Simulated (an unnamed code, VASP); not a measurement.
# Ga2AsP in two plane-wave programs

Aim: how closely do two programs agree when they are given the same cell, functional and k mesh? The cell is generated by rule, not measured, and may not be a known phase. The cell is taken from a series of runs on this material, whose earlier steps may have relaxed, scaled, displaced or heated it; both programs get it as it stands.

Program: the unnamed code. Level of theory: plane waves, with VASP 6.6.1 beside it; LDA. Results are calculated unless marked as measured.

## 1. Starting point

It takes space group P-4m2 (No. 115, tetragonal). The conventional cell has a = 3.886 Å, b = 3.886 Å, c = 5.496 Å, α = 90.00°, β = 90.00°, γ = 90.00°. Nearest to Ga lie 2 P at 2.35 Å and 2 As at 2.41 Å. Nearest to As lie 4 Ga at 2.41 Å. Nearest to P lie 4 Ga at 2.35 Å. Farther neighbours are not listed.

## 2. The unnamed code: relaxation of cell and atoms, LDA, pair 1

The unnamed code runs on its PAW soft_1 files.

The relaxed volume is the usual yardstick between codes: in a stiff, nearly cubic crystal its relative difference is about their pressure difference at one cell divided by the bulk modulus.

Contents of input.yaml:

```yaml
crystal:
  lattice:
    - [3.885648514, 0.0, 0.0]
    - [0.0, 3.885648514, 0.0]
    - [0.0, 0.0, 5.4962863146]
  atoms:
    - { symbol: Ga, position: [0.0, 0.0, -0.008729852] }
    - { symbol: As, position: [0.5, 0.0, 0.25] }
    - { symbol: Ga, position: [0.5, 0.5, 0.508729852] }
    - { symbol: P, position: [0.0, 0.5, 0.75] }
kpoints:
  mp_grid: { grid: [8, 8, 6] }
hamiltonian:
  xc: lda
  pseudopotentials: { kind: paw, paw: { folder: soft_1 }, xc_functional: pbe }
scf:
  occupations: { method: fixed }
output:
  forces: true
  stress: true
  eigenvalues: true
relax:
  adjacent_minimum: "off"
  f_tol: 0.001
  max_steps: 60
  cell: { stress_tol: 0.01 }
```

Run with:

```bash
> dft run input.yaml --threads 8 --pin off --max-ram 20480MiB --backend cpu --events-out ev --progress --plain --runs-dir out
```

Numbers of over 12 decimals in the logs are rounded to 6 here.

What it wrote:

```text
Engine: dft, aarch64-unknown-linux-gnu
Pseudopotentials: kind: paw
Pseudopotential: Ga, paw, valence charge 13, recommended cutoff 420 eV (normal), soft_1/Ga.paw
Pseudopotential: As, paw, valence charge 15, recommended cutoff 420 eV (normal), soft_1/As.paw
Pseudopotential: P, paw, valence charge 5, recommended cutoff 420 eV (normal), soft_1/P.paw
Functional definition: SPW92
  exchange = slater_x
  correlation = pw_c
Crystal: 4 atoms, lattice volume = 82.984 Å³
Basis set: ecut = 420 eV, 1659 PW (Γ)
Bands: 28, of which v1, the nominal top of the filled ones, is band 23 counted from 1 (22 counted from 0)
Symmetry: 8 space group operations
Space group: P-4m2 (ITA 115), of the structure as read, at distance tolerance 4.4e-5 Å
k-points: 60 of 384 (time reversal used)
Non-local potential: Ga, projectors of the file, l = 0: 2, l = 1: 2, l = 2: 3, l = 3: 1
Non-local potential: As, projectors of the file, l = 0: 2, l = 1: 2, l = 2: 3, l = 3: 1
Non-local potential: P, projectors of the file, l = 0: 2, l = 1: 2, l = 2: 1
PAW form: soft (Blöchl's): semilocal exchange-correlation on the pseudo side does not see the compensation charge
PAW frozen core: Ga, regenerated for the run's functional, and the local potential with it (the file was generated under x = pbe(κ = 0.804, μ = 0.219515), c = pbe(β = 0.066725))
PAW frozen core: As, regenerated for the run's functional, and the local potential with it (the file was generated under x = pbe(κ = 0.804, μ = 0.219515), c = pbe(β = 0.066725))
PAW frozen core: P, regenerated for the run's functional, and the local potential with it (the file was generated under x = pbe(κ = 0.804, μ = 0.219515), c = pbe(β = 0.066725))
PAW one-centre angular grid: Ga, 590 points (default); XC on 64 Gauss nodes
PAW one-centre angular grid: As, 590 points (default); XC on 64 Gauss nodes
PAW one-centre angular grid: P, 110 points (default); XC on 64 Gauss nodes
Initial density: superposition of atomic densities (chi_scale 0.1, normalization cell, long waves kept (reshape's long-wave potential 0.02 eV rms))
Initial wavefunctions: pseudopotential atomic-orbital guess
Functional: x = slater, c = lda
SCF iter   1: F=—  HF=-12915.413312 eV  |F-HF|=—  |Δ(HF+E_count)|=         —  Δρ=4.45e-2  dr2=1.24e0  ethr=3.10e-3  ⟨swp⟩=5.2  Hψ=6495  notcnv=0  defer=162
preconditioner: auto → Resta (q_TF=auto, 2.473 Å⁻¹)  ε∞=3.8  [insulator: Δε(μ)=1.162 eV  Ē_g=14.532 eV  n_scr=20 (ndim 8)  ℏωp=24.5 eV  f_vac=0.000  ε∞_Penn≈3.8]
SCF iter   2: F=—  HF=-12915.159257 eV  |F-HF|=—  |Δ(HF+E_count)|=   2.54e-1  Δρ=2.45e-2  dr2=3.74e-1  ethr=2.69e-3  ⟨swp⟩=2.0  Hψ=2295  notcnv=0  defer=166
SCF iter   3: F=—  HF=-12915.049270 eV  |F-HF|=—  |Δ(HF+E_count)|=   1.10e-1  Δρ=2.73e-3  dr2=1.05e-2  ethr=8.14e-4  ⟨swp⟩=2.0  Hψ=2037  notcnv=0  defer=168
SCF iter   4: F=—  HF=-12915.046992 eV  |F-HF|=—  |Δ(HF+E_count)|=   2.28e-3  Δρ=1.11e-3  dr2=1.42e-3  ethr=2.29e-5  ⟨swp⟩=3.0  Hψ=3239  notcnv=0  defer=179
SCF iter   5: F=—  HF=-12915.046907 eV  |F-HF|=—  |Δ(HF+E_count)|=   8.48e-5  Δρ=8.14e-4  dr2=3.17e-4  ethr=3.08e-6  ⟨swp⟩=2.1  Hψ=3126  notcnv=0  defer=179
SCF iter   6: F=—  HF=-12915.046902 eV  |F-HF|=—  |Δ(HF+E_count)|=   5.15e-6  Δρ=1.55e-4  dr2=2.55e-5  ethr=6.90e-7  ⟨swp⟩=2.2  Hψ=2957  notcnv=0  defer=179
SCF iter   7: F=—  HF=-12915.046884 eV  |F-HF|=—  |Δ(HF+E_count)|=   1.76e-5  Δρ=5.68e-5  dr2=1.67e-6  ethr=5.55e-8  ⟨swp⟩=2.0  Hψ=3060  notcnv=0  defer=130
SCF iter   8: F=—  HF=-12915.046886 eV  |F-HF|=—  |Δ(HF+E_count)|=   1.81e-6  Δρ=1.92e-5  dr2=1.68e-7  ethr=3.63e-9  ⟨swp⟩=2.0  Hψ=2700  notcnv=0  defer=127
SCF iter   9: F=-12915.046886 eV  HF=-12915.046886 eV  |F-HF|=9.55e-10  |Δ(HF+E_count)|=   3.11e-7  Δρ=3.34e-6  dr2=6.09e-9  ethr=2.17e-10  ⟨swp⟩=12.3  Hψ=9483  notcnv=0
SCF 1 converged in 9 iterations: F = -12915.046886 eV  dr2 = 6.09e-9
  greatest PAW one-centre occupation: 0.999 electrons in one spin orbital (limit 2), on the As atom at site 1 (counted from 0), in its partial waves of l = 2
relax step   1: F+E_penalty+E_count = -12915.04688609 eV  Δ(F+E_penalty+E_count) = +0.000e0 eV  max|allowed force component| = 2.155e-4 eV/Å  Δτ_max = 0.0000 Å  P = +0.001 GPa  Ω = 82.984 Å³  (9 SCF iters, dr2 threshold 1.00e-7 eV, accepted)
Initial density: handed on by an earlier stage of this run
Initial wavefunctions: pseudopotential atomic-orbital guess (no wavefunctions were taken with the density)
iter 1 solved again at ethr=5.13e-7 eV; its pass at ethr=3.10e-3 eV (dr2=2.36e-4 eV) is discarded
SCF iter   1: F=—  HF=-12915.046887 eV  |F-HF|=—  |Δ(HF+E_count)|=         —  Δρ=3.37e-6  dr2=6.72e-9  ethr=5.13e-7  ⟨swp⟩=3.6  Hψ=11008  notcnv=0  defer=179
eigensolver tolerance schedule: the retry pair's looser diagonalisation over-reported the residual by 35120.20 of it (diagonalisation noise at an unbounded share of the residual, at the tolerance the schedule requests for it); recorded, not acted on — ethr = c·dr2/N_el stays at c = 1.0e-1
preconditioner: auto → Resta (q_TF=auto, 2.473 Å⁻¹)  ε∞=3.9  [insulator: Δε(μ)=1.073 eV  Ē_g=14.417 eV  n_scr=20 (ndim 8)  ℏωp=24.5 eV  f_vac=0.025  ε∞_Penn≈3.9]
SCF iter   2: F=—  HF=-12915.046886 eV  |F-HF|=—  |Δ(HF+E_count)|=   8.39e-7  Δρ=1.78e-6  dr2=2.54e-9  ethr=1.46e-11  ⟨swp⟩=3.9  Hψ=4555  notcnv=0  defer=173
SCF iter   3: F=—  HF=-12915.046886 eV  |F-HF|=—  |Δ(HF+E_count)|=  4.91e-10  Δρ=1.26e-6  dr2=1.17e-9  ethr=5.52e-12  ⟨swp⟩=2.0  Hψ=2990  notcnv=0  defer=173
SCF iter   4: F=—  HF=-12915.046886 eV  |F-HF|=—  |Δ(HF+E_count)|=   1.08e-9  Δρ=2.62e-7  dr2=5.19e-11  ethr=2.54e-12  ⟨swp⟩=2.2  Hψ=2218  notcnv=0  defer=173
SCF iter   5: F=—  HF=-12915.046886 eV  |F-HF|=—  |Δ(HF+E_count)|=    0.00e0  Δρ=1.31e-7  dr2=1.37e-11  ethr=1.00e-12  ⟨swp⟩=2.0  Hψ=2517  notcnv=0  defer=173
SCF iter   6: F=—  HF=-12915.046886 eV  |F-HF|=—  |Δ(HF+E_count)|=  7.28e-12  Δρ=7.85e-8  dr2=4.00e-12  ethr=1.00e-12  ⟨swp⟩=1.0  Hψ=1620  notcnv=0  defer=173
SCF iter   7: F=-12915.046886 eV  HF=-12915.046886 eV  |F-HF|=3.64e-12  |Δ(HF+E_count)|=    0.00e0  Δρ=8.75e-9  dr2=6.54e-14  ethr=1.00e-12  ⟨swp⟩=13.5  Hψ=11071  notcnv=0
SCF 2 converged in 7 iterations: F = -12915.046886 eV  dr2 = 6.54e-14
relax step   2: F+E_penalty+E_count = -12915.04688609 eV  Δ(F+E_penalty+E_count) = -3.572e-9 eV  max|allowed force component| = 2.170e-4 eV/Å  Δτ_max = 0.0000 Å  P = +0.001 GPa  Ω = 82.984 Å³  stress off target by 5.34e-3 GPa  SCF on the basis re-selected at this cell (its energy is not comparable with the rows above)  (7 SCF iters)
basis re-selected at this cell: Δ(F+E_penalty+E_count) = -3.572e-9 eV, ΔP = -0.000 GPa vs the last step (what re-selecting the basis moved, of the pressure what is left beyond the Pulay correction that the steps carried, after the strain that the cell walked since its last selection, with what the two solves' SCF thresholds leave and, on support functions, any second-order correction that the steps lacked; it is no m [...]
SCF converged after 7 iterations
Free energy (F): -12915.046886 eV
Harris-Foulkes:  -12915.046886 eV  (|F-HF|=3.64e-12)
Internal energy: -12915.046886 eV  (E = F + TS)
E sigma→0 (E₀):  -12915.046886 eV
Fermi energy:    7.681462 eV
--- Per-component energies (eV) ---
  E_band       = -381.248778
  E_kinetic    = 393.398206
  E_local      = -5482.495027  (includes V_loc(G=0)·N_el)
  E_nonlocal   = -538.380378
  E_hartree    = 3221.383740
  E_xc         = -269.813037
  E_vxc        = -249.756884  (∫ρ·V_xc dr)
  E_paw        = -6292.681328  (= ΣΔE_a)
  E_vpaw       = -946.781672  (= ΣTr[D̂ρ^β])
  E_aug_tail   = -0.000508  (compensation charges beyond the density's cutoff)
  E_ewald      = -3952.108098
  E_core_change = 5.649543  (= ΣΔE_core)
  E_smearing   = -0.000000  (= −TS)
  E_closure    = 0.000000  (closes the sum)
  Σ components = -12915.046886   (vs F -12915.046886, Δ=0.00e0)
--- Forces (eV/Å), atoms counted from 1 ---
  atom   1  Ga    -0.00000000     0.00000000    -0.00021698
  atom   2  As    -0.00000000     0.00000000     0.00000000
  atom   3  Ga    -0.00000000     0.00000000     0.00021698
  atom   4  P     -0.00000000     0.00000000     0.00000000
  max |Σ_I F_I| component: 2.47e-16 eV/Å
--- Stress (GPa, compression-positive) ---
       -0.000604       0.000000       0.000000
        0.000000      -0.000604      -0.000000
        0.000000      -0.000000       0.005340
  P = ⅓ Tr σ = 0.0014 GPa (0.014 kbar)
--- Band table (eV; the first three rows and the last of 60) ---
  k-point 0: bands = [... 19 lower, 4.8217, 7.6469, 7.6815, 7.6815, 8.7912, 9.0564, 9.1991, 11.3929, ... 1 higher]
  k-point 1: bands = [... 19 lower, 4.9378, 6.5859, 7.3331, 7.3331, 8.9520, 9.5445, 9.8589, 11.1218, ... 1 higher]
  k-point 2: bands = [... 19 lower, 5.2698, 5.2698, 6.6395, 6.6395, 9.1107, 10.0326, 10.5335, 11.0986, ... 1 higher]
  k-point 59: bands = [... 19 lower, 3.9236, 3.9236, 4.0774, 4.0896, 12.2423, 12.3308, 12.4338, 12.4338, ... 1 higher]
--- Relaxed structure (1 steps of the walk, 1 accepted, 1 SCFs on fresh bases) ---
  F+E_penalty+E_count = -12915.04688609 eV   max|allowed force component| = 2.170e-4 eV/Å   (the final SCF, on the basis selected at the relaxed cell)
  cell:  # Å, volume = 82.9844 Å³
    - [3.885648514, 0.0, 0.0]
    - [0.0, 3.885648514, 0.0]
    - [0.0, 0.0, 5.4962863146]
  atoms:
    - { symbol: Ga, position: [0.0, 0.0, -0.008729852] }
    - { symbol: As, position: [0.5, 0.0, 0.250000] }
    - { symbol: Ga, position: [0.5, 0.5, 0.508730] }
    - { symbol: P, position: [0.0, 0.5, 0.750000] }
```

It took 5 s on 8 threads of Arm Neoverse V1, shared host; peak memory 0.49 GiB.

## 3. VASP: relaxation of cell and atoms, LDA, pair 1

The same cell, functional (in two slightly different forms) and mesh now go to VASP, with its own data sets.

Lines of VASP's logs that name or quote its potential files are left out.

Contents of INCAR:

```
SYSTEM = Ga2AsP
PREC = Accurate
ENCUT = 500
EDIFF = 1E-07
NELM = 120
ISMEAR = 0
SIGMA = 0.01
LREAL = .FALSE.
ALGO = Normal
GGA = CA
NBANDS = 24
LORBIT = 11
LWAVE = .FALSE.
LCHARG = .FALSE.
ISIF = 3
IBRION = 2
NSW = 80
EDIFFG = -0.005
LASPH = .TRUE.
GGA_COMPAT = .FALSE.
NELMIN = 4
EFERMI = MIDGAP
KPAR = 2
```

Contents of POSCAR:

```
Ga2AsP
1.0
    3.8856490000      0.0000000000      0.0000000000
    0.0000000000      3.8856490000      0.0000000000
    0.0000000000      0.0000000000      5.4962860000
Ga As P
2 1 1
Direct
    0.0000000000      0.0000000000      0.9912701049
    0.4999998713      0.4999998713      0.5087298951
    0.4999998713      0.0000000000      0.2500000910
    0.0000000000      0.4999998713      0.7500000910
```

Contents of KPOINTS:

```
Automatic mesh
0
Gamma
8 8 6
0 0 0
```

PAW data sets: Ga_d, As and P (LDA family, release 64).

Run with:

```bash
> mpirun -np 2 vasp_std
```

What it wrote:

```text
[banner, memory and clock lines left out]
running    2 mpi-ranks, on    1 nodes
 distrk:  each k-point on    1 cores,    2 groups
 distr:  one band on    1 cores,    1 groups

 POSCAR found type information on POSCAR GaAsP
 POSCAR found :  3 types and       4 ions
 LDA part: xc-table for (Slater(with rela. corr.)+CA(PZ))
 , standard interpolation
 POSCAR, INCAR and KPOINTS ok, starting setup
 FFT: planning ... GRIDC
 FFT: planning ... GRID_SOFT
 FFT: planning ... GRID
 WAVECAR not read
 entering main loop
       N       E                     dE             d eps       ncg     rms          rms(c)
DAV:   1     0.230347447369E+03    0.23035E+03   -0.17358E+04  2984   0.213E+03
DAV:   2     0.436256196022E+01   -0.22598E+03   -0.21932E+03  3208   0.456E+02
DAV:   3    -0.199474267043E+02   -0.24310E+02   -0.24189E+02  3544   0.119E+02
DAV:   4    -0.206103584532E+02   -0.66293E+00   -0.66249E+00  3424   0.218E+01
DAV:   5    -0.206281961631E+02   -0.17838E-01   -0.17829E-01  3688   0.316E+00    0.543E+00
DAV:   6    -0.201575312867E+02    0.47066E+00   -0.76113E-01  4128   0.126E+01    0.318E+00
DAV:   7    -0.200675042291E+02    0.90027E-01   -0.33227E-01  3488   0.321E+00    0.114E+00
DAV:   8    -0.200612703615E+02    0.62339E-02   -0.52863E-02  3584   0.296E+00    0.206E-01
DAV:   9    -0.200607934913E+02    0.47687E-03   -0.69143E-03  3792   0.146E+00    0.733E-02
DAV:  10    -0.200607787471E+02    0.14744E-04   -0.76217E-04  3728   0.308E-01    0.293E-02
DAV:  11    -0.200607991463E+02   -0.20399E-04   -0.96117E-05  3928   0.656E-02    0.166E-02
DAV:  12    -0.200607988855E+02    0.26081E-06   -0.12942E-05  3744   0.325E-02    0.944E-03
DAV:  13    -0.200607989916E+02   -0.10611E-06   -0.32111E-06  3944   0.243E-02    0.242E-03
DAV:  14    -0.200607989317E+02    0.59883E-07   -0.18232E-07  2592   0.381E-03
   1 F= -.20060799E+02 E0= -.20060799E+02  d E =-.200608E+02
[...]
2 F= -.20060955E+02 E0= -.20060955E+02  d E =-.155614E-03
[...]
3 F= -.20060986E+02 E0= -.20060986E+02  d E =-.186737E-03
[...]
4 F= -.20060986E+02 E0= -.20060986E+02  d E =-.186625E-03
[...]
5 F= -.20060986E+02 E0= -.20060986E+02  d E =-.186953E-03
[...]
6 F= -.20060986E+02 E0= -.20060986E+02  d E =-.186885E-03
 curvature:  -0.24 expect dE=-0.223E-05 dE for cont linesearch -0.791E-07
 ZBRENT: accuracy reached
 trial: gam=-0.00716 g(F)=  0.888E-05 g(S)=  0.313E-06 ort = 0.128E-04 (trialstep = 0.939E+00)
 search vector abs. value=  0.903E-05
 bond charge predicted
       N       E                     dE             d eps       ncg     rms          rms(c)
DAV:   1    -0.200609904444E+02   -0.46069E-05   -0.14217E-03  3208   0.255E-01    0.116E-02
DAV:   2    -0.200609917789E+02   -0.13346E-05   -0.36939E-05  4112   0.585E-02    0.525E-03
DAV:   3    -0.200609911418E+02    0.63712E-06   -0.18316E-06  4152   0.169E-02    0.166E-03
DAV:   4    -0.200609910708E+02    0.71004E-07   -0.31736E-07  3144   0.487E-03
   7 F= -.20060991E+02 E0= -.20060991E+02  d E =-.525431E-05
 trial-energy change:   -0.000005  1 .order   -0.000005   -0.000009   -0.000002
 step:   1.2372(harm=  1.2372)  dis= 0.00056  next Energy=   -20.060991 (dE=-0.563E-05)
 reached required accuracy - stopping structural energy minimisation
```

From OUTCAR (step 3):

```text
ion  position               nearest neighbor table
   1  0.000  0.000  0.991-   4 2.35   4 2.35   3 2.41   3 2.41
   2  0.500  0.500  0.509-   4 2.35   4 2.35   3 2.41   3 2.41
   3  0.500  0.000  0.250-   2 2.41   1 2.41   2 2.41   1 2.41
   4  0.000  0.500  0.750-   1 2.35   2 2.35   1 2.35   2 2.35

  LATTYP: Found a simple tetragonal cell.
 ALAT       =     3.8856490000
 C/A-ratio  =     1.4145091335

 Subroutine GETGRP returns: Found  8 space group operations
 (whereof  4 operations were pure point group operations)

The static configuration has the point symmetry C_2v.
 The point group associated with its full space group is D_2d.

 Found     60 irreducible k-points:

   k-points           NKPTS =     60   k-points in BZ     NKDIM =     60   number of bands    NBANDS=     24

   dimension x,y,z NGX =    28 NGY =   28 NGZ =   40
   dimension x,y,z NGXF=    56 NGYF=   56 NGZF=   80

   ENCUT  =  500.0 eV  36.75 Ry    6.06 a.u.   7.08  7.08 10.02*2*pi/ulx,y,z

   NELECT =      36.0000    total number of electrons

 k-points in reciprocal lattice and weights: Automatic mesh
   0.00000000  0.00000000  0.00000000       0.003
   0.12500000  0.00000000  0.00000000       0.010
   0.25000000  0.00000000  0.00000000       0.010
   0.37500000  0.00000000  0.00000000       0.010
   0.50000000  0.00000000  0.00000000       0.005
   0.12500000  0.12500000  0.00000000       0.010
   0.25000000  0.12500000  0.00000000       0.021
   0.37500000  0.12500000  0.00000000       0.021
   0.50000000  0.12500000  0.00000000       0.010
[...]
0.50000000  0.37500000  0.50000000       0.010
   0.50000000  0.50000000  0.50000000       0.003

 average (electrostatic) potential at core
       1 -66.8191       2 -66.8191       3 -53.0077       4 -84.9318

 E-fermi :   4.9846

 k-point     1 :       0.0000    0.0000    0.0000
  band No.  band energies     occupation
    ...
     14       1.5945      2.00000
     15       1.5945      2.00000
     16       4.4129      2.00000
     17       4.4499      2.00000
     18       4.4499      2.00000
     19       5.5648      0.00000
     20       5.8330      0.00000
     21       5.9644      0.00000
     22       8.1546      0.00000
     23       8.1546      0.00000
    ...

 k-point     2 :       0.1250    0.0000    0.0000
  band No.  band energies     occupation
    ...
     14       1.0190      2.00000
     15       1.7059      2.00000
     16       3.1278      2.00000
     17       3.9896      2.00000
     18       4.3875      2.00000
     19       5.9506      0.00000
     20       6.5221      0.00000
     21       6.9152      0.00000
     22       8.1978      0.00000
     23       8.2803      0.00000
    ...

 k-point     3 :       0.2500    0.0000    0.0000
  band No.  band energies     occupation
    ...
     14       0.3003      2.00000
     15       1.4348      2.00000
     16       2.0251      2.00000
     17       2.9811      2.00000
     18       4.1724      2.00000
     19       6.2892      0.00000
     20       7.1392      0.00000
     21       8.5342      0.00000
     22       8.6542      0.00000
     23       8.9760      0.00000
    ...

  Total        0.0022801      0.0022801      0.0054662      0.0000000      0.0000000      0.0000000
  in kB        0.0439017      0.0439017      0.1052489      0.0000000      0.0000000      0.0000000
  external PRESSURE =       0.0643507 kB  Pullay stress =       0.0000000 kB

  energy-cutoff  :      500.00
  volume of cell :       83.21
      direct lattice vectors                 reciprocal lattice vectors
     3.889024493  0.000000000  0.000000000     0.257133891  0.000000000  0.000000000
     0.000000000  3.889024493  0.000000000     0.000000000  0.257133891  0.000000000
     0.000000000  0.000000000  5.501737368     0.000000000  0.000000000  0.181760766

 POSITION                                       TOTAL-FORCE (eV/Angst)
 -----------------------------------------------------------------------------------
      0.00000      0.00000      5.45255         0.000000      0.000000     -0.002635
      1.94451      1.94451      2.80006         0.000000      0.000000      0.002635
      1.94451      0.00000      1.37543         0.000000      0.000000      0.000000
      0.00000      1.94451      4.12630         0.000000      0.000000      0.000000
 -----------------------------------------------------------------------------------
    total drift:                                0.000266      0.000265      0.000160

  FREE ENERGIE OF THE ION-ELECTRON SYSTEM (eV)
  ---------------------------------------------------
  free  energy   TOTEN  =       -20.0609910708 eV

  energy  without entropy=      -20.0609910708  energy(sigma->0) =      -20.06099107

 reached required accuracy - stopping structural energy minimisation

 total charge
# of ion       s       p       d       tot
------------------------------------------
    1        0.885   0.861  10.007  11.753
    2        0.885   0.861  10.007  11.753
    3        1.213   1.634   0.034   2.881
    4        1.026   1.513   0.000   2.539
--------------------------------------------------
tot          4.009   4.869  20.048  28.925

[... 3 further parts left out ...]
```

CONTCAR:

```
Ga2AsP
   1.00000000000000
     3.8890244930812119    0.0000000000000000    0.0000000000000000
     0.0000000000000000    3.8890244930812119    0.0000000000000000
     0.0000000000000000    0.0000000000000000    5.5017373681048074
  Ga              As              P
     2     1     1
Direct
     0.0000000000000000    0.0000000000000000    0.9910591101172345
     0.4999998712999982    0.4999998712999982    0.5089408898827655
     0.4999998712999982    0.0000000000000000    0.2500000909999969
     0.0000000000000000    0.4999998712999982    0.7500000909999969
```

The run keeps the 8 symmetry operations of its start, so it cannot find a distortion of lower symmetry.

[end of part 1 of 2]

[Lines on the potential files, build, host, timing and source positions are cut from VASP's logs without a mark.]

[Logs are printed without paths, hosts, clocks, repeated set-up lines and the standing remarks that a program may print on its own settings, such as how far it seeks lower states.]

[Hosts, paths, dates, database ids (printed as entryN), source tags and the programs' standing remarks are cut or masked in the printed files.]

[VASP runs that did not converge can be left out without a line of their own.]
